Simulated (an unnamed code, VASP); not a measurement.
## Ir12O (Ir(111)) in two plane-wave programs

One calculation is typed for both programs; each brings its own data sets and cutoff. How far apart do they land?

Main program and level: unnamed code; plane waves, with VASP 6.6.1 beside it; single point at RPBE.

## 1. The structure

The cell holds 13 atoms: 12 Ir and 1 O. Its edges and angles: a = 5.498 Å, b = 5.498 Å, c = 19.489 Å, α = 90.0°, β = 90.0°, γ = 60.0°. It derives from Ir. As first built, before any earlier steps moved the atoms: O over the fcc site of Ir(111). Vacuum lies along c.

## 2. The unnamed code: single point, RPBE

The unnamed code runs on its default PAW (the set named soft_2) files.

A single point gives forces, pressure and levels at one fixed geometry, so differences don't come from the geometry; what else differs is listed under the comparison.

File input.yaml:

```yaml
crystal:
  lattice:
    - [5.4979375885, 0.0, 0.0]
    - [2.7489687943, 4.7613536201, 0.0]
    - [0.0, 0.0, 19.4890472432]
  atoms:
    - { symbol: Ir, position: [0.16666667, 0.16666667, 0.38483154] }
    - { symbol: Ir, position: [0.66666667, 0.16666667, 0.38483154] }
    - { symbol: Ir, position: [0.16666667, 0.66666667, 0.38483154] }
    - { symbol: Ir, position: [0.66666667, 0.66666667, 0.38483154] }
    - { symbol: Ir, position: [0.8331910904, 0.3334044498, 0.496182519] }
    - { symbol: Ir, position: [0.3334044498, 0.3334044498, 0.496182519] }
    - { symbol: Ir, position: [0.83333333, 0.83333333, 0.4996725445] }
    - { symbol: Ir, position: [0.3334044498, 0.8331910904, 0.496182519] }
    - { symbol: Ir, position: [0.9990304373, 0.9990304373, 0.6112217724] }
    - { symbol: Ir, position: [0.5019391254, 0.9990304373, 0.6112217724] }
    - { symbol: Ir, position: [0.9990304373, 0.5019391254, 0.6112217724] }
    - { symbol: Ir, position: [0.5, 0.5, 0.6077815678] }
    - { symbol: O, position: [0.16666667, 0.16666667, 0.6806418687] }
hamiltonian:
  xc: rpbe
  pseudopotentials: { kind: paw }
kpoints:
  mp_grid: { grid: [6, 6, 1] }
scf:
  occupations: { method: methfessel_paxton, width: 0.15 }
  n_extra_bands: 7
efield:
  axis: 3
  dipole_correction: true
  ramp_width: 0.04
output:
  forces: true
  eigenvalues: true
```

Command:

```
> dft run input.yaml --threads 4 --pin off --max-ram 9216MiB --backend cpu --events-out ev --progress --plain --runs-dir out
```

Numbers of over 12 decimals in the logs are rounded to 6 here.

The program printed:

```text
scf.n_extra_bands = 7 over 105 filled bands (N_el = 210.0): the run solves 112 bands
Engine: dft, aarch64-unknown-linux-gnu
Pseudopotentials: kind: paw
Pseudopotential: Ir, paw, valence charge 17, recommended cutoff 420 eV (normal), Ir.paw
Pseudopotential: O, paw, valence charge 6, recommended cutoff 420 eV (normal), O.paw
Functional definition: RPBE
  parameter kappa = 0.804
  parameter beta = 0.066725
  exchange = rpbe_x(kappa = kappa, mu = beta*pi^2/3)
  correlation = pbe_c(beta = beta)
Crystal: 13 atoms, lattice volume = 510.177 Å³
Basis set: ecut = 420 eV, 9995 PW (Γ), exchange–correlation on 80×80×270 points (8 copies of the dense FFT grid, shifted against one another)
Bands: 112, of which v1, the nominal top of the filled ones, is band 105 counted from 1 (104 counted from 0)
Symmetry: 6 space group operations
Space group: P3m1 (ITA 156), of the structure as read, at distance tolerance 8.0e-5 Å
k-points: 7 of 36 (time reversal used)
Non-local potential: Ir, projectors of the file, l = 0: 3, l = 1: 2, l = 2: 2, l = 3: 1
Non-local potential: O, projectors of the file, l = 0: 2, l = 1: 2, l = 2: 1
PAW form: soft (Blöchl's): semilocal exchange-correlation on the pseudo side does not see the compensation charge
PAW frozen core: Ir, regenerated for the run's functional, and the local potential with it (the file was generated under x = pbe(κ = 0.804, μ = 0.219515), c = pbe(β = 0.066725))
PAW frozen core: O, regenerated for the run's functional, and the local potential with it (the file was generated under x = pbe(κ = 0.804, μ = 0.219515), c = pbe(β = 0.066725))
PAW one-centre angular grid: Ir, 590 points (default); XC on 64 Gauss nodes
PAW one-centre angular grid: O, 110 points (default); XC on 64 Gauss nodes
Initial density: superposition of atomic densities (neutral atoms: chi_scale 0, normalization atom), corrected by the library's trained network
Initial wavefunctions: pseudopotential atomic-orbital guess
Functional: x = rpbe, c = pbe(β = 0.066725)
SCF iter   1: F=—  HF=-143946.525481 eV  |F-HF|=—  |Δ(HF+E_count)|=         —  Δρ=7.80e-3  dr2=3.98e-1  ethr=1.77e-3  p=-0.070 e·Å  D=-2.49e-2 V/Å  ΔV_dip=0.48 eV  dr2_dipole=1.14e-2  V_vac-E_F(+/−)=5.64/5.16 eV  ⟨swp⟩=7.3  Hψ=3263  notcnv=0
efield: sawtooth ramp at fractional position 0.0127 (placed from the atoms, in the widest stretch of the axis that holds none; the zero of the levels goes with the place), width 0.0400; the density the first Hamiltonian is built on has a dipole p = -0.070 e·Å; the dipole correction subtracts the counter field D = -2.49e-2 V/Å, which shifts the + side's vacuum level by +0.48 eV against the − side's; the planar-averaged density in the ramp window peaks in size at 9.1e-5 e/Å³
preconditioner: auto → LDOS  [metal: Δε(μ)=0.045 eV  Ē_g=4.330 eV  σ=0.150 eV  W_gap=0.25  n_scr=110 (ndim 8)  ℏωp=17.6 eV  f_vac=0.575  D(μ)=13.19/eV (n_scr^D=78)  β→1.0]
SCF iter   2: F=—  HF=-143946.537159 eV  |F-HF|=—  |Δ(HF+E_count)|=   1.17e-2  S|Δr|=    0.00e0  Δρ=5.94e-3  dr2=2.23e-1  ethr=1.90e-4  p=-0.056 e·Å  D=-1.98e-2 V/Å  ΔV_dip=0.39 eV  dr2_dipole=3.81e-6  V_vac-E_F(+/−)=5.62/5.23 eV  ⟨swp⟩=2.7  Hψ=1910  notcnv=0  defer=1
SCF iter   3: F=—  HF=-143946.497547 eV  |F-HF|=—  |Δ(HF+E_count)|=   3.96e-2  S|Δr|=    0.00e0  Δρ=1.39e-3  dr2=2.55e-2  ethr=1.06e-4  p=-0.060 e·Å  D=-2.12e-2 V/Å  ΔV_dip=0.41 eV  dr2_dipole=4.96e-3  V_vac-E_F(+/−)=5.68/5.27 eV  ⟨swp⟩=2.0  Hψ=1184  notcnv=0  defer=1
SCF iter   4: F=—  HF=-143946.496220 eV  |F-HF|=—  |Δ(HF+E_count)|=   1.33e-3  S|Δr|=    0.00e0  Δρ=3.89e-4  dr2=1.32e-3  ethr=1.21e-5  p=-0.058 e·Å  D=-2.06e-2 V/Å  ΔV_dip=0.40 eV  dr2_dipole=2.97e-5  V_vac-E_F(+/−)=5.67/5.27 eV  ⟨swp⟩=2.0  Hψ=1146  notcnv=0  defer=1
SCF iter   5: F=—  HF=-143946.496222 eV  |F-HF|=—  |Δ(HF+E_count)|=   1.59e-6  S|Δr|=    0.00e0  Δρ=9.26e-5  dr2=1.11e-4  ethr=6.29e-7  p=-0.057 e·Å  D=-2.02e-2 V/Å  ΔV_dip=0.39 eV  dr2_dipole=2.15e-5  V_vac-E_F(+/−)=5.67/5.28 eV  ⟨swp⟩=2.4  Hψ=1202  notcnv=0  defer=1
SCF iter   6: F=—  HF=-143946.496234 eV  |F-HF|=—  |Δ(HF+E_count)|=   1.22e-5  S|Δr|=    0.00e0  Δρ=3.37e-5  dr2=1.04e-5  ethr=5.29e-8  p=-0.057 e·Å  D=-2.01e-2 V/Å  ΔV_dip=0.39 eV  dr2_dipole=9.20e-7  V_vac-E_F(+/−)=5.67/5.28 eV  ⟨swp⟩=2.3  Hψ=1190  notcnv=0  defer=1
SCF iter   7: F=—  HF=-143946.497007 eV  |F-HF|=—  |Δ(HF+E_count)|=   7.73e-4  S|Δr|=    0.00e0  Δρ=1.33e-5  dr2=1.59e-6  ethr=4.95e-9  p=-0.056 e·Å  D=-2.00e-2 V/Å  ΔV_dip=0.39 eV  dr2_dipole=7.35e-10  V_vac-E_F(+/−)=5.67/5.28 eV  ⟨swp⟩=2.7  Hψ=1516  notcnv=0
SCF iter   8: F=—  HF=-143946.497008 eV  |F-HF|=—  |Δ(HF+E_count)|=   9.03e-7  S|Δr|=    0.00e0  Δρ=5.08e-6  dr2=4.50e-7  ethr=7.56e-10  p=-0.056 e·Å  D=-2.00e-2 V/Å  ΔV_dip=0.39 eV  dr2_dipole=3.52e-8  V_vac-E_F(+/−)=5.66/5.28 eV  ⟨swp⟩=2.9  Hψ=1363  notcnv=0
SCF iter   9: F=-143946.497009 eV  HF=-143946.497008 eV  |F-HF|=1.71e-7  |Δ(HF+E_count)|=   3.81e-7  S|Δr|=    0.00e0  Δρ=1.88e-6  dr2=2.76e-8  ethr=4.76e-11  p=-0.056 e·Å  D=-2.00e-2 V/Å  ΔV_dip=0.39 eV  dr2_dipole=3.65e-12  V_vac-E_F(+/−)=5.66/5.28 eV  ⟨swp⟩=6.0  Hψ=3694  notcnv=0
SCF 1 converged in 9 iterations: F = -143946.497009 eV  dr2 = 2.76e-8
  greatest PAW one-centre occupation: 1.000 electrons in one spin orbital (limit 2), on the Ir atom at site 5 (counted from 0), in its partial waves of l = 0
SCF converged after 9 iterations
Stability not checked: this state was not tested for a lower state beside it, because cold or Methfessel-Paxton smearing, or corrected tetrahedra, fill the levels in a way that the test cannot read (fill_not_monotonic; see scf.lower_state_search)
Free energy (F): -143946.497009 eV
Harris-Foulkes:  -143946.497008 eV  (|F-HF|=1.71e-7)
Internal energy: -143946.515137 eV  (E = F + TS)
E sigma→0 (E₀):  -143946.501541 eV
Entropy (-TS):   0.018129 eV (1.395 meV/atom)
Fermi energy:    5.128568 eV
Dipole field:    D = -0.019985 V/Å  (p = -0.056347 e·Å, saw-weighted, corrected)
Work function:   Φ+ = 5.6645 eV   Φ− = 5.2750 eV
Levels:          The Fermi level and band energies are counted from a zero that moves with the ramp; work functions are not
--- Per-component energies (eV) ---
  E_band       = -5143.292231
  E_kinetic    = 7621.053062
  E_local      = -230320.750611  (includes V_loc(G=0)·N_el)
  E_nonlocal   = 912.557805
  E_hartree    = 111561.634799
  E_xc         = -3276.993839
  E_vxc        = -3672.131874  (∫ρ·V_xc dr)
  E_paw        = -110997.435934  (= ΣΔE_a)
  E_vpaw       = -2804.820066  (= ΣTr[D̂ρ^β])
  E_aug_tail   = 0.003004  (compensation charges beyond the density's cutoff)
  E_efield     = 0.000563  (sawtooth field / dipole correction)
  E_vefield    = -2.459694  (∫n·V_field dr)
  E_ewald      = 80553.815180
  E_core_change = -0.399166  (= ΣΔE_core)
  E_smearing   = 0.018129  (= −TS)
  E_closure    = -0.000000  (closes the sum)
  Σ components = -143946.497009   (vs F -143946.497009, Δ=0.00e0)
--- Forces (eV/Å), atoms counted from 1 ---
  atom   1  Ir    -0.00000000     0.00000000    -0.25392723
  atom   2  Ir     0.00000000     0.08911193     0.11263796
  atom   3  Ir     0.07717320    -0.04455597     0.11263796
  atom   4  Ir    -0.07717320    -0.04455597     0.11263796
  atom   5  Ir     0.01095760    -0.00632637     0.00411275
  atom   6  Ir    -0.01095760    -0.00632637     0.00411275
  atom   7  Ir    -0.00000000     0.00000000     0.03592038
  atom   8  Ir     0.00000000     0.01265275     0.00411275
  atom   9  Ir     0.05930506     0.03423979     0.00245151
  atom  10  Ir    -0.05930506     0.03423979     0.00245151
  atom  11  Ir    -0.00000000    -0.06847958     0.00245151
  atom  12  Ir     0.00000000    -0.00000000    -0.03551450
  atom  13  O      0.00000000    -0.00000000    -0.10409010
  max |Σ_I F_I| component: 4.77e-6 eV/Å
--- Band table (eV; the first three rows and the last of 7) ---
  k-point 0: bands = [... 101 lower, 5.5166, 5.7123, 5.7123, 5.8483, 5.8483, 5.9346, 5.9368, 6.0109, ... 3 higher]
  k-point 1: bands = [... 101 lower, 5.2945, 5.3692, 5.4017, 5.4566, 5.5946, 5.6134, 5.6804, 5.7618, ... 3 higher]
  k-point 2: bands = [... 101 lower, 4.5339, 4.7477, 4.8165, 4.8968, 5.0012, 5.1177, 5.2425, 5.3206, ... 3 higher]
  k-point 6: bands = [... 101 lower, 4.2908, 4.8835, 4.9447, 5.0998, 5.1595, 5.1770, 5.2572, 5.2873, ... 3 higher]
```

It took 12 s on 4 threads of Arm Neoverse V2, shared host; peak memory 1.5 GiB; 47 s of CPU time.

The column dr2 measures how far the density is from self-consistency, as an energy; F and HF (Harris–Foulkes) agree once it is small.

[end of part 1 of 2]

[Lines on the potential files, build, host, timing and source positions are cut from VASP's logs without a mark.]

[Logs are printed without paths, hosts, clocks, repeated set-up lines and the standing remarks that a program may print on its own settings, such as how far it seeks lower states.]

[Hosts, paths, dates, database ids (printed as entryN), source tags and the programs' standing remarks are cut or masked in the printed files.]
